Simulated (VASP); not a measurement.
# Tl2S3 (Cmc2_1) in VASP: single point with LDA

Aim: the single point of Tl2S3 with LDA.

Program: VASP 6.6.1. These are calculated values, not measurements. Logs are shortened: lines on timing, memory, paths and dates and some standing lists are left out, and cuts for length are marked.

**1. The cell of the first run**

Symmetry: Cmc2_1, No. 36, orthorhombic system. The conventional cell has a = 6.738 Å, b = 10.127 Å, c = 6.957 Å, α = 90.00°, β = 90.00°, γ = 90.00°. Tl (site symmetry m) has 10 S at 3.02 to 3.81 Å and 5 Tl at 3.67 to 3.96 Å within 4.0 Å. Within 4.0 Å of Tl (site symmetry m) lie 10 S at 3.01 to 3.90 Å and 5 Tl at 3.67 to 3.96 Å. S (site symmetry 1) has 1 S at 2.09 Å within 2.8 Å. S (site symmetry m) has 2 S at 2.09 Å within 2.8 Å.

**2. Single point, LDA**

File INCAR:

```
SYSTEM = Tl2S3
PREC = Accurate
ENCUT = 520
EDIFF = 1E-6
ISMEAR = 0
SIGMA = 0.01
LREAL = .False.
LASPH = .True.
NELM = 80
ALGO = Normal
ISIF = 2
LWAVE = .False.
LCHARG = .False.
NBANDS = 55
```

File KPOINTS:

```
Automatic mesh
0
Gamma
  4 4 4
  0 0 0
```

File POSCAR:

```
Tl2S3
1.0
    6.0818695180      0.0000000000      0.0000000000
   -2.3497228460      5.6096291660      0.0000000000
    0.0000000000      0.0000000000      6.9573572580
Tl S
4 6
Direct
    0.5708542388      0.4291457612      0.3109003153
    0.4291457612      0.5708542388      0.8109003153
    0.0900722933      0.9099277067      0.6246881927
    0.9099277067      0.0900722933      0.1246881927
    0.0572494827      0.4256510293      0.4976768522
    0.9427505173      0.5743489707      0.9976768522
    0.5743489707      0.9427505173      0.4976768522
    0.4256510293      0.0572494827      0.9976768522
    0.2199163278      0.7800836722      0.1783577775
    0.7800836722      0.2199163278      0.6783577775
```

Potentials or basis: VASP PAW LDA potentials, release 64 (Tl_d, S).

The run is started by

```sh
> cat potpaw_LDA.64/Tl_d/POTCAR potpaw_LDA.64/S/POTCAR > POTCAR
> mpirun -np 1 vasp_std > vasp.out
```

OUTCAR:

```text
SYSTEM = Tl2S3
   PREC = Accurate
   ENCUT = 520
   EDIFF = 1E-6
   ISMEAR = 0
   LREAL = .False.
   LASPH = .True.
   NELM = 80
   ISIF = 2

 ion  position               nearest neighbor table
   1  0.571  0.429  0.311-   8 3.02   6 3.02   7 3.24   5 3.24  10 3.32   7 3.38   5 3.38   4 3.67
                             2 3.76   2 3.76   4 3.96   4 3.96   3 4.02   3 4.02
   2  0.429  0.571  0.811-   7 3.02   5 3.02   8 3.24   6 3.24   9 3.32   8 3.38   6 3.38   3 3.67
                             1 3.76   1 3.76   3 3.96   3 3.96   4 4.02   4 4.02
   3  0.090  0.910  0.625-   5 3.01   7 3.01  10 3.16   6 3.21   8 3.21   5 3.34   7 3.34   9 3.37
                             2 3.67   4 3.93   4 3.93   2 3.96   2 3.96   1 4.02   1 4.02
   4  0.910  0.090  0.125-   6 3.01   8 3.01   9 3.16   5 3.21   7 3.21   6 3.34   8 3.34  10 3.37
                             1 3.67   3 3.93   3 3.93   1 3.96   1 3.96   2 4.02   2 4.02
   5  0.057  0.426  0.498-  10 2.09   3 3.01   2 3.02   4 3.21   1 3.24   3 3.34   1 3.38
   6  0.943  0.574  0.998-   9 2.09   4 3.01   1 3.02   3 3.21   2 3.24   4 3.34   2 3.38
   7  0.574  0.943  0.498-  10 2.09   3 3.01   2 3.02   4 3.21   1 3.24   3 3.34   1 3.38
   8  0.426  0.057  0.998-   9 2.09   4 3.01   1 3.02   3 3.21   2 3.24   4 3.34   2 3.38
   9  0.220  0.780  0.178-   8 2.09   6 2.09   4 3.16   2 3.32   3 3.37
  10  0.780  0.220  0.678-   7 2.09   5 2.09   3 3.16   1 3.32   4 3.37

  LATTYP: Found a base centered orthorhombic cell.
 ALAT       =     6.7377190622
 B/A-ratio  =     1.5030569962
 C/A-ratio  =     1.0325983013

  Lattice vectors:

 A1 = (   6.0818695180,   0.0000000000,   0.0000000000)
 A2 = (  -2.3497228460,   5.6096291660,   0.0000000000)
 A3 = (   0.0000000000,   0.0000000000,   6.9573572580)

Analysis of symmetry for initial positions (statically):
=====================================================================
 Subroutine PRICEL returns:
 Original cell was already a primitive cell.

 Routine SETGRP: Setting up the symmetry group for a
 base centered orthorhombic supercell.

 Subroutine GETGRP returns: Found  4 space group operations
 (whereof  2 operations were pure point group operations)
 out of a pool of  8 trial point group operations.

The static configuration has the point symmetry C_1h.
 The point group associated with its full space group is C_2v.

Analysis of symmetry for dynamics (positions and initial velocities):
=====================================================================
 Subroutine PRICEL returns:
 Original cell was already a primitive cell.

 Routine SETGRP: Setting up the symmetry group for a
 base centered orthorhombic supercell.

 Subroutine GETGRP returns: Found  4 space group operations
 (whereof  2 operations were pure point group operations)
 out of a pool of  8 trial point group operations.

The dynamic configuration has the point symmetry C_1h.
 The point group associated with its full space group is C_2v.

 Subroutine INISYM returns: Found  4 space group operations
 (whereof  2 operations are pure point group operations),
 and found     1 'primitive' translations

----------------------------------------------------------------------------------------

                                     Primitive cell

  volume of cell :     237.3644

  direct lattice vectors                    reciprocal lattice vectors
     6.081869518  0.000000000  0.000000000     0.164423126  0.068872427  0.000000000
    -2.349722846  5.609629166  0.000000000     0.000000000  0.178264903  0.000000000
     0.000000000  0.000000000  6.957357258     0.000000000  0.000000000  0.143732737

  length of vectors
     6.081869518  6.081869518  6.957357258     0.178264903  0.178264903  0.143732737

  position of ions in fractional coordinates (direct lattice)
     0.570854239  0.429145761  0.310900315
     0.429145761  0.570854239  0.810900315
     0.090072293  0.909927707  0.624688193
     0.909927707  0.090072293  0.124688193
     0.057249483  0.425651029  0.497676852
     0.942750517  0.574348971  0.997676852
     0.574348971  0.942750517  0.497676852
     0.425651029  0.057249483  0.997676852
     0.219916328  0.780083672  0.178357777
     0.780083672  0.219916328  0.678357777

  ion indices of the primitive-cell ions
   primitive index   ion index
                 1           1
                 2           2
                 3           3
                 4           4
                 5           5
                 6           6
                 7           7
                 8           8
                 9           9
                10          10

----------------------------------------------------------------------------------------

 KPOINTS: Automatic mesh

Automatic generation of k-mesh.
 Grid dimensions read from file:
 generate k-points for:    4    4    4

 Generating k-lattice:

  Cartesian coordinates                     Fractional coordinates (reciprocal lattice)
     0.041105782  0.017218107  0.000000000     0.250000000  0.000000000  0.000000000
     0.000000000  0.044566226  0.000000000     0.000000000  0.250000000  0.000000000
     0.000000000  0.000000000  0.035933184     0.000000000  0.000000000  0.250000000

  Length of vectors
     0.044566226  0.044566226  0.035933184

  Shift w.r.t. Gamma in fractional coordinates (k-lattice)
     0.000000000  0.000000000  0.000000000

 Subroutine IBZKPT returns following result:
 ===========================================

 Found     21 irreducible k-points:

 Following reciprocal coordinates:
            Coordinates               Weight
  0.000000  0.000000  0.000000      1.000000
  0.250000  0.000000  0.000000      4.000000
  0.500000  0.000000  0.000000      2.000000
  0.250000  0.250000  0.000000      2.000000
  0.500000  0.250000  0.000000      4.000000
 -0.250000  0.250000  0.000000      2.000000
[... 13 lines left out ...]
 -0.250000  0.250000  0.500000      2.000000
  0.500000  0.500000  0.500000      1.000000
   k-points           NKPTS =     21   k-points in BZ     NKDIM =     21   number of bands    NBANDS=     55
   number of dos      NEDOS =    301   number of ions     NIONS =     10
   total plane-waves  NPLWV = 124416
   dimension x,y,z NGX =    48 NGY =   48 NGZ =   54
   dimension x,y,z NGXF=    96 NGYF=   96 NGZF=  108
   ions per type =               4   6
   NGX,Y,Z   is equivalent  to a cutoff of  13.12, 13.12, 12.90 a.u.
   NGXF,Y,Z  is equivalent  to a cutoff of  26.24, 26.24, 25.81 a.u.
 SYSTEM =  Tl2S3
   PREC   = accura    normal or accurate (medium, high low for compatibility)
   ISTART =      0    job   : 0-new  1-cont  2-samecut
   ICHARG =      2    charge: 1-file 2-atom 10-const
   ISPIN  =      1    spin polarized calculation?
   LNONCOLLINEAR =      F non collinear calculations
   LSORBIT =      F    spin-orbit coupling
   LASPH  =      T    aspherical Exc in radial PAW
   ENCUT  =  520.0 eV  38.22 Ry    6.18 a.u.  11.31 11.31 12.94*2*pi/ulx,y,z
   NELM   =     80;   NELMIN=  2; NELMDL= -5     # of ELM steps
   EDIFF  = 0.1E-05   stopping-criterion for ELM
   LREAL  =      F    real-space projection
   EDIFFG = 0.1E-04   stopping-criterion for IOM
   NSW    =      0    number of steps for IOM
   IBRION =     -1    ionic relax: 0-MD 1-quasi-New 2-CG
   NFREE  =      0    steps in history (QN), initial steepest desc. (CG)
   ISIF   =      2    stress and relaxation
   ISYM   =      2    0-nonsym 1-usesym 2-fastsym
   POTIM  = 0.5000    time-step for ionic-motion
   TEBEG  =    0.0;   TEEND  =   0.0 temperature during run
   PSTRESS=    0.0 pullay stress
   NELECT =      88.0000    total number of electrons
   NUPDOWN=      -1.0000    fix difference up-down
   EMIN   =  10.00;   EMAX   =-10.00  energy-range for DOS
   EFERMI =   0.00;   METHOD = LEGACY
   ISMEAR =     0;   SIGMA  =   0.01  broadening in eV -4-tet -1-fermi 0-gaus
   EFERMI_NEDOS =   21; number of points for ismear=-14 and -15
   IALGO  =     38    algorithm
   IMIX   =      4    mixing-type and parameters
     AMIX     =   0.40;   BMIX     =  1.00
     AMIX_MAG =   1.60;   BMIX_MAG =  1.00
  volume/ion in A,a.u.               =      23.74       160.18
  Fermi-wavevector in a.u.,A,eV,Ry     =   1.176063  2.222437 18.818543  1.383124
  Thomas-Fermi vector in A             =   2.312433
   LORBIT       =      0    0 simple, 1 ext, 2 COOP (PROOUT), +10 PAW based schemes
   GGA     = CA    functional components
   LHFCALC =     F    Hartree Fock is set to
   AEXX    =    0.0000 exact exchange contribution
   IVDW    =     0    specifies the selected vdW correction
   LEPSILON=     F    determine dielectric tensor
   LRPA    =     F    only Hartree local field effects (RPA)
 non-spin polarized calculation
 Gauss-broadening in eV      SIGMA  =   0.01
  energy-cutoff  :      520.00
  volume of cell :      237.36
 maximum number of plane-waves:      6440
 NGX is ok and might be reduce to    48
   NGX = 23   NGY = 23   NGZ = 25

 number of electron      88.0000012 magnetization

 Free energy of the ion-electron system (eV)
  ---------------------------------------------------
  ext. energy  EPLUGINS =         0.00000000
  ---------------------------------------------------
  free energy    TOTEN  =       -41.42879618 eV

  energy without entropy =      -41.42879618  energy(sigma->0) =      -41.42879618

 E-fermi :   5.3572     XC(G=0): -10.1338

 val. band max:        5.2970162997   @ k =   0.5000   0.5000   0.2500
 cond. band min:       5.6467436457   @ k =   0.5000   0.5000   0.0000
 fundamental gap:      0.3497273461
 Fermi energy:         5.3571623922

 k-point     1 :       0.0000    0.0000    0.0000
  band No.  band energies     occupation
      1     -10.9143      2.00000
      2     -10.4595      2.00000
      3      -7.9548      2.00000
      4      -7.4862      2.00000
      5      -6.2717      2.00000
      6      -5.7906      2.00000
[... 47 lines left out ...]
     54       9.7950      0.00000
[... 1159 lines left out ...]
     54       8.6377      0.00000
     55       9.8990      0.00000

------------------------ aborting loop because EDIFF is reached ----------------------------------------

  FORCE on cell =-STRESS in cart. coord.  units (eV):
  Direction    XX          YY          ZZ          XY          YZ          ZX
  --------------------------------------------------------------------------------------
  -------------------------------------------------------------------------------------
  Total       -0.1493733     -0.3508706     -0.2889065     -0.2405230      0.0000000      0.0000000
  in kB       -1.0082496     -2.3683288     -1.9500795     -1.6234978      0.0000000      0.0000000
  external PRESSURE =      -1.7755526 kB  Pullay stress =       0.0000000 kB

 VOLUME and BASIS-vectors are now :
 -----------------------------------------------------------------------------
  energy-cutoff  :      520.00
  volume of cell :      237.36
      direct lattice vectors                 reciprocal lattice vectors
     6.081869518  0.000000000  0.000000000     0.164423126  0.068872427  0.000000000
    -2.349722846  5.609629166  0.000000000     0.000000000  0.178264903  0.000000000
     0.000000000  0.000000000  6.957357258     0.000000000  0.000000000  0.143732737

 POSITION                                       TOTAL-FORCE (eV/Angst)
 -----------------------------------------------------------------------------------
      2.46349      2.40735      2.16304        -0.000535      0.000356      0.005808
      1.26866      3.20228      5.64172         0.000535     -0.000356      0.005808
     -1.59027      5.10436      4.34618        -0.004663      0.003103      0.001223
      5.32242      0.50527      0.86750         0.004663     -0.003103      0.001223
     -0.65198      2.38774      3.46252        -0.061505     -0.059370      0.052002
      4.38412      3.22188      6.94119         0.061505      0.059370      0.052002
      1.27791      5.28848      3.46252         0.030998      0.079667      0.052002
      2.45423      0.32115      6.94119        -0.030998     -0.079667      0.052002
     -0.49548      4.37598      1.24090        -0.026903      0.017899     -0.111034
      4.22762      1.23365      4.71958         0.026903     -0.017899     -0.111034
 -----------------------------------------------------------------------------------
    total drift:                               -0.000000     -0.000000     -0.000481

  FREE ENERGIE OF THE ION-ELECTRON SYSTEM (eV)
  ---------------------------------------------------
  free  energy   TOTEN  =       -41.4287961781 eV

  energy  without entropy=      -41.4287961781  energy(sigma->0) =      -41.42879618
```

Run time: 2.7 min. Hardware: 1 thread of Intel Xeon 6975P-C (Granite Rapids), shared host; peak memory 0.39 GiB.

Results:

```
Free energy            : -41.4288 eV
Pressure               : -0.2 GPa
Largest force          : 0.116 eV/Å
Band gap on the k mesh : 0.35 eV, indirect (least direct gap 0.50 eV)
```

Forces in eV/Å, atoms in the order of the input:
```
Tl  -0.001  0.000  0.006
Tl   0.001  0.000  0.006
Tl  -0.005  0.003  0.001
Tl   0.005 -0.003  0.001
S   -0.062 -0.059  0.052
S    0.062  0.059  0.052
S    0.031  0.080  0.052
S   -0.031 -0.080  0.052
S   -0.027  0.018 -0.111
S    0.027 -0.018 -0.111
```

Stress tensor (GPa, compression positive):
```
-0.10 -0.16  0.00
-0.16 -0.24  0.00
 0.00  0.00 -0.20
```

Caveat: spin-orbit coupling is left out, which moves the levels of the heavy elements.
